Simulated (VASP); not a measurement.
# SiH₃SeF: constrained RPA: how the levels kept from screening move one pair's Coulomb integrals

SiH₃SeF, molecule in box, 6 atoms in the cell. PBE, constrained RPA for the effective Coulomb interaction; PAW potentials F_GW, Si_GW, Se_GW, H_GW (PBE set).

Room added around the molecule (Å): 8; Target states: HOMO and LUMO; Empty bands asked for: 392; Cutoff of the response function (eV): 80.

## Input

INCAR.step1:
```
SYSTEM = SiH3SeF
ALGO = Normal ; EDIFF = 1E-7
ENCUT = 490 ; GGA = PE
ISMEAR = -1 ; LASPH = .TRUE.
LCHARG = .FALSE. ; LWAVE = .TRUE.
NELM = 150 ; PREC = Accurate
SIGMA = 0.02
```

INCAR.step2, as INCAR.step1 but for:
```
- NELM = 150
+ LOPTICS = .TRUE.
+ NBANDS = 402
+ NELM = 40
+ NELMIN = 12
```

INCAR.step3:
```
SYSTEM = SiH3SeF
ALGO = CRPA ; ENCUT = 490
ENCUTGW = 80 ; GGA = PE
ISMEAR = -1 ; LASPH = .TRUE.
LCHARG = .FALSE. ; LOCALIZED_BASIS = BLOCH
LWAVE = .FALSE. ; NBANDS = 404
NTARGET_STATES = 10 11 ; PREC = Accurate
PRECFOCK = Fast ; SIGMA = 0.02
```

INCAR.step4, as INCAR.step3 but for:
```
+ NCRPA_BANDS = 10 11
```

INCAR.step5 to INCAR.step6 change the same tag again: NCRPA_BANDS = 9 10 11 12, 8 9 10 11 12 13.

KPOINTS:
```
k-points
0
Gamma
  1 1 1
```

POSCAR:
```
SiH3SeF
1.0
   10.9400000000      0.0000000000      0.0000000000
    0.0000000000     10.3400000000      0.0000000000
    0.0000000000      0.0000000000     11.5200000000
F Si Se H
1 1 1 3
Direct
    0.3656901300      0.5367263000      0.4824826400
    0.5059003600      0.5239893600      0.4453993100
    0.6343098700      0.5865328800      0.5882291700
    0.5264213800      0.3868230200      0.4148090300
    0.5280850100      0.6131769800      0.3473003500
    0.6178564900      0.4651982600      0.6526996500
```

Commands (each step's output is kept before the next begins):
```
cat potpaw_PBE.64/F_GW/POTCAR potpaw_PBE.64/Si_GW/POTCAR potpaw_PBE.64/Se_GW/POTCAR potpaw_PBE.64/H_GW/POTCAR > POTCAR
cp INCAR.step1 INCAR
mpirun -np 4 vasp_std > vasp.out
cp INCAR.step2 INCAR
mpirun -np 4 vasp_std > vasp.out
cp INCAR.step3 INCAR
mpirun -np 4 vasp_std > vasp.out
rm WFULL*.tmp
cp INCAR.step4 INCAR
mpirun -np 4 vasp_std > vasp.out
rm WFULL*.tmp
cp INCAR.step5 INCAR
mpirun -np 4 vasp_std > vasp.out
rm WFULL*.tmp
cp INCAR.step6 INCAR
mpirun -np 4 vasp_std > vasp.out
```

## Result

- Smallest screened Coulomb mean in the table (eV): 6.15
- Largest (eV): 6.35

The same integrals with different levels kept from screening:

| Transitions left out of the screening | Number of target states | Screened Coulomb mean (eV) | Screened exchange between states (eV) | Bare exchange between states (eV) |
|---|---|---|---|---|
| nothing | 2 | 6.15 | 0.14 | 0.22 |
| HOMO and LUMO (bands 10 to 11) | 2 | 6.16 | 0.16 | 0.22 |
| HOMO-1 to LUMO+1 (bands 9 to 12) | 2 | 6.24 | 0.16 | 0.22 |
| HOMO-2 to LUMO+2 (bands 8 to 13) | 2 | 6.35 | 0.16 | 0.22 |

Target levels:

| Band | Energy (eV) | Occupation |
|---|---|---|
| 10 | -5.98 | 1.00 |
| 11 | -1.00 | 0.00 |

VASP 6.6.1 took 174 s on 4 cores (Intel Xeon 6975P-C (Granite Rapids)), a shared host.
